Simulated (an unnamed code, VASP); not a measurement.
# Mo (Mo wire along [111], 7 atoms a period): VASP beside the unnamed code, part 2 of 2

Aim: how closely do two programs agree when they are given the same cell, functional and k mesh? Of the first pair: The structure shown is the start of the unnamed-code relaxation below; VASP solves that cell, so the two are compared at the walk's first step.

VASP 6.6.1 and the unnamed code.

So far: Starting point; the unnamed code: relaxation, PBE; VASP: single point, PBE, start cell, pair 1.

### 3. VASP: single point, PBE, start cell, pair 1 (continued)

Level of this step: PBE; plane waves and PAW (Mo_sv) (VASP).

Numbers of over 12 decimals in the logs are rounded to 6 here.

Parts of OUTCAR (step 3):

```text
ion  position               nearest neighbor table
   1  0.500  0.500  0.000-   3 2.74   6 2.74   4 2.74   2 2.74   5 2.74   7 2.74   6 3.16   3 3.16
                             2 3.16   4 3.16   7 3.16   5 3.16
   2  0.302  0.392  0.333-   1 2.74   5 2.74   6 2.74   5 3.16   6 3.16   1 3.16
   3  0.500  0.716  0.333-   1 2.74   5 2.74   7 2.74   5 3.16   7 3.16   1 3.16
   4  0.698  0.392  0.333-   1 2.74   7 2.74   6 2.74   7 3.16   6 3.16   1 3.16
   5  0.302  0.608  0.667-   1 2.74   2 2.74   3 2.74   2 3.16   3 3.16   1 3.16
   6  0.500  0.284  0.667-   1 2.74   2 2.74   4 2.74   4 3.16   2 3.16   1 3.16
   7  0.698  0.608  0.667-   1 2.74   4 2.74   3 2.74   4 3.16   3 3.16   1 3.16

  LATTYP: Found a simple orthorhombic cell.
 ALAT       =     2.7366400000
 B/A-ratio  =     4.1178233162
 C/A-ratio  =     4.3703227315

 Subroutine GETGRP returns: Found  4 space group operations
 (whereof  2 operations were pure point group operations)

The static configuration has the point symmetry C_1h.
 The point group associated with its full space group is C_2h.

 Found     16 irreducible k-points:

   k-points           NKPTS =     16   k-points in BZ     NKDIM =     16   number of bands    NBANDS=     60

   dimension x,y,z NGX =    80 NGY =   80 NGZ =   18
   dimension x,y,z NGXF=   160 NGYF=  160 NGZF=   36

   ENCUT  =  400.0 eV  29.40 Ry    5.42 a.u.  18.38 19.50  4.46*2*pi/ulx,y,z

   NELECT =      98.0000    total number of electrons

 k-points in reciprocal lattice and weights: Automatic mesh
   0.00000000  0.00000000  0.00000000       0.033
   0.00000000  0.00000000  0.03333333       0.067
   0.00000000  0.00000000  0.06666667       0.067
   0.00000000  0.00000000  0.10000000       0.067
   0.00000000  0.00000000  0.13333333       0.067
   0.00000000  0.00000000  0.16666667       0.067
   0.00000000  0.00000000  0.20000000       0.067
   0.00000000  0.00000000  0.23333333       0.067
   0.00000000  0.00000000  0.26666667       0.067
[...]
0.00000000  0.00000000  0.46666667       0.067
   0.00000000  0.00000000  0.50000000       0.033

 average (electrostatic) potential at core
       1 -81.2066       2 -80.6577       3 -80.6638       4 -80.6577       5 -80.6577
       6 -80.6638       7 -80.6577

 E-fermi :   0.9961

 k-point     1 :       0.0000    0.0000    0.0000
  band No.  band energies     occupation
    ...
     44      -0.5746      2.00000
     45       0.1379      2.00000
     46       0.2003      2.00000
     47       0.7065      1.99392
     48       0.7857      1.97070
     49       1.0685      0.38075
     50       1.1423      0.10206
     51       1.1817      0.04771
     52       1.4971      0.00009
     53       1.8094      0.00000
    ...

 k-point     2 :       0.0000    0.0000    0.0333
  band No.  band energies     occupation
    ...
     44      -0.5460      2.00000
     45       0.1406      2.00000
     46       0.2003      2.00000
     47       0.6818      1.99629
     48       0.7595      1.98255
     49       1.0533      0.48339
     50       1.1218      0.14970
     51       1.1657      0.06506
     52       1.4768      0.00013
     53       1.7965      0.00000
    ...

 k-point     3 :       0.0000    0.0000    0.0667
  band No.  band energies     occupation
    ...
     45       0.1462      2.00000
     46       0.1977      2.00000
     47       0.6112      1.99909
     48       0.6848      1.99605
     49       1.0035      0.92670
     50       1.0623      0.42064
     51       1.1183      0.15990
     52       1.4275      0.00036
     53       1.6326      0.00001
     54       1.7414      0.00000
    ...

  Total      -14.6846808    -14.6730233    -18.3010258      0.0000000      0.0707362      0.0000000
  in kB      -63.7882761    -63.7376373    -79.4971914      0.0000000      0.3072686      0.0000000
  external PRESSURE =     -69.0077016 kB  Pullay stress =       0.0000000 kB

  energy-cutoff  :      400.00
  volume of cell :      368.84
      direct lattice vectors                 reciprocal lattice vectors
    11.269000000  0.000000000  0.000000000     0.088739019  0.000000000  0.000000000
     0.000000000 11.960000000  0.000000000     0.000000000  0.083612040  0.000000000
     0.000000000  0.000000000  2.736640000     0.000000000  0.000000000  0.365411600

 POSITION                                       TOTAL-FORCE (eV/Angst)
 -----------------------------------------------------------------------------------
      5.63450      5.98013      0.00000         0.000000     -0.000000     -0.000000
      3.40004      4.69006      0.91221         1.530415      0.882463      0.590924
      5.63450      8.56026      0.91221         0.000000     -1.787022      0.624327
      7.86896      4.69006      0.91221        -1.530415      0.882463      0.590924
      3.40004      7.27019      1.82443         1.530415     -0.882463     -0.590924
      5.63450      3.40000      1.82443         0.000000      1.787022     -0.624327
      7.86896      7.27019      1.82443        -1.530415     -0.882463     -0.590924
 -----------------------------------------------------------------------------------
    total drift:                                0.000000      0.000000     -0.000000

  FREE ENERGIE OF THE ION-ELECTRON SYSTEM (eV)
  ---------------------------------------------------
  free  energy   TOTEN  =       -63.8746881471 eV

  energy  without entropy=      -63.7605949098  energy(sigma->0) =      -63.81764153

 total charge
# of ion       s       p       d       tot
------------------------------------------
    1        2.369   6.200   3.821  12.389
    2        2.364   6.083   3.882  12.329
    3        2.363   6.083   3.882  12.329
    4        2.364   6.083   3.882  12.329
    5        2.364   6.083   3.882  12.329
    6        2.363   6.083   3.882  12.329
    7        2.364   6.083   3.882  12.329
--------------------------------------------------
tot         16.551  42.697  27.114  86.362

[... 3 further parts left out ...]
```

### 4. Differences

Known differences besides the potentials themselves: the cutoff is 420 eV in the unnamed code and 400 eV in VASP. Total energies have different zeros and are not compared.

Forces (eV/Å; atoms numbered as in POSCAR):

```csv
atom,"unnamed code x, y, z","VASP x, y, z"
Mo1,"0.000, 0.000, 0.000","0.000, 0.000, 0.000"
Mo2,"1.551, 0.894, 0.592","1.530, 0.882, 0.591"
Mo3,"0.000, -1.811, 0.625","0.000, -1.787, 0.624"
Mo4,"-1.551, 0.894, 0.592","-1.530, 0.882, 0.591"
Mo5,"1.551, -0.894, -0.592","1.530, -0.882, -0.591"
Mo6,"0.000, 1.811, -0.625","0.000, 1.787, -0.624"
Mo7,"-1.551, -0.894, -0.592","-1.530, -0.882, -0.591"
```

The forces differ by 13 meV/Å r.m.s., which is 1.3 % of the r.m.s. force of 1.001 eV/Å (both taken over all components).

### 5. The unnamed code: relaxation, PBE

This run makes the geometry at which the two programs are then compared. The cell compared in this pair holds 359.13 Å³, against 368.84 Å³ for the pair before.

The structure compared here is the end of the unnamed-code relaxation.

This is the run of step 2 again, met here at its other cell.

### 6. VASP: single point, PBE, cell relaxed in part, pair 2

The same cell, functional, mesh and smearing now go to VASP, with its own data sets.

The input, INCAR:

```
SYSTEM = Mo
PREC = Accurate
ENCUT = 500
EDIFF = 1E-06
NELM = 120
ISMEAR = -1
SIGMA = 0.05
LREAL = .FALSE.
ALGO = Normal
GGA = PE
NBANDS = 60
LASPH = .TRUE.
LORBIT = 11
LWAVE = .FALSE.
LCHARG = .FALSE.
ISIF = 2
GGA_COMPAT = .FALSE.
KPAR = 2
```

The input, POSCAR:

```
Mo
1.0
   11.2690000000      0.0000000000      0.0000000000
    0.0000000000     11.9600000000      0.0000000000
    0.0000000000      0.0000000000      2.6646335049
Mo
7
Direct
    0.5000000000      0.5000108020      0.0000000000
    0.3111217346      0.3974234502      0.3702253639
    0.5000000000      0.7050490674      0.3717318616
    0.6888782654      0.3974234502      0.3702253639
    0.3111217346      0.6025981538      0.6297746361
    0.5000000000      0.2949725366      0.6282681384
    0.6888782654      0.6025981538      0.6297746361
```

The input, KPOINTS:

```
Automatic mesh
0
Gamma
1 1 30
0 0 0
```

The projector-augmented-wave data sets are Mo_sv (PBE family, release 64).

The run is started by

```sh
$ mpirun -np 2 vasp_std
```

The program printed:

```text
[... set-up lines as in an earlier step ...]
 entering main loop
       N       E                     dE             d eps       ncg     rms          rms(c)
DAV:   1     0.942167037820E+03    0.94217E+03   -0.60650E+04  2648   0.141E+03
DAV:   2    -0.330764184013E+02   -0.97524E+03   -0.95007E+03  2220   0.418E+02
DAV:   3    -0.705762240799E+02   -0.37500E+02   -0.35654E+02  2520   0.672E+01
DAV:   4    -0.722348197381E+02   -0.16586E+01   -0.16033E+01  2544   0.101E+01
[...]
DAV:  19    -0.650563027588E+02   -0.23243E-04   -0.47289E-05  2340   0.352E-02    0.764E-03
DAV:  20    -0.650563052980E+02   -0.25392E-05   -0.43746E-06  1888   0.101E-02    0.352E-03
DAV:  21    -0.650563052077E+02    0.90282E-07   -0.22002E-06  1816   0.633E-03
   1 F= -.65056305E+02 E0= -.65004550E+02  d E =-.103511E+00
```

OUTCAR, selected parts (step 6):

```text
  Total        0.0204787      0.0907238      0.3490326      0.0000000     -0.0358642      0.0000000
  in kB        0.0913607      0.4047415      1.5571215      0.0000000     -0.1599990      0.0000000
  external PRESSURE =       0.6844079 kB  Pullay stress =       0.0000000 kB

 POSITION                                       TOTAL-FORCE (eV/Angst)
 -----------------------------------------------------------------------------------
      5.63450      5.98013      0.00000        -0.000000      0.000000     -0.000000
      3.50603      4.75318      0.98651        -0.034389     -0.019686     -0.003790
      5.63450      8.43239      0.99053        -0.000000      0.039413      0.003473
      7.76297      4.75318      0.98651         0.034389     -0.019686     -0.003790
      3.50603      7.20707      1.67812        -0.034389      0.019686      0.003790
      5.63450      3.52787      1.67410        -0.000000     -0.039413     -0.003473
      7.76297      7.20707      1.67812         0.034389      0.019686      0.003790
 -----------------------------------------------------------------------------------
    total drift:                                0.000000      0.000000     -0.000000

  FREE ENERGIE OF THE ION-ELECTRON SYSTEM (eV)
  ---------------------------------------------------
  free  energy   TOTEN  =       -65.0563052077 eV

  energy  without entropy=      -64.9527938860  energy(sigma->0) =      -65.00454955

[... 1 part as in an earlier step ...]

[... 2 further parts left out ...]
[key lines of the parts left out:]
E-fermi :   1.1395
```

### 7. Differences

What differs besides the data sets and the points named for the pairs above, as far as they apply: the cutoff is 420 eV in the unnamed code and 500 eV in VASP; the unnamed code's pressure holds a Pulay correction, VASP's none. Total energies have different zeros and are not compared.

The two programs side by side:

```csv
quantity,unnamed code,VASP,difference
pressure (GPa),-0.07,0.07,-0.13
```

Forces (eV/Å; atoms numbered as in POSCAR):

```csv
atom,"unnamed code x, y, z","VASP x, y, z"
Mo1,"0.000, 0.000, 0.000","0.000, 0.000, 0.000"
Mo2,"0.001, 0.001, 0.002","-0.034, -0.020, -0.004"
Mo3,"0.000, -0.001, 0.009","0.000, 0.039, 0.003"
Mo4,"-0.001, 0.001, 0.002","0.034, -0.020, -0.004"
Mo5,"0.001, -0.001, -0.002","-0.034, 0.020, 0.004"
Mo6,"0.000, 0.001, -0.009","0.000, -0.039, -0.003"
Mo7,"-0.001, -0.001, -0.002","0.034, 0.020, 0.004"
```

The forces differ by 22 meV/Å r.m.s., where the r.m.s. force is 0.003 eV/Å in the unnamed code and 0.021 eV/Å in VASP: the atoms lie near their places of rest in the unnamed code, so a percentage would say little (all taken over all components).

### 8. Results

- r.m.s. force difference (single point, PBE, start cell, pair 1): 1.3 % of the r.m.s. force
- r.m.s. force difference (single point, PBE, cell relaxed in part, pair 2): 22 meV/Å

In words: The r.m.s. force difference is 22 meV/Å (single point, PBE, cell relaxed in part, pair 2), beyond the 12 meV/Å picked in this series as the mark of a large difference. What causes the difference of the single point, PBE, cell relaxed in part, pair 2 pair stays open here. How closely two codes agree says nothing of how well the functional describes the real material.

[Lines on the potential files, build, host, timing and source positions are cut from VASP's logs without a mark.]

[Logs are printed without paths, hosts, clocks, repeated set-up lines and the standing remarks that a program may print on its own settings, such as how far it seeks lower states.]

[Hosts, paths, dates, database ids (printed as entryN), source tags and the programs' standing remarks are cut or masked in the printed files.]

[VASP runs that did not converge can be left out without a line of their own.]
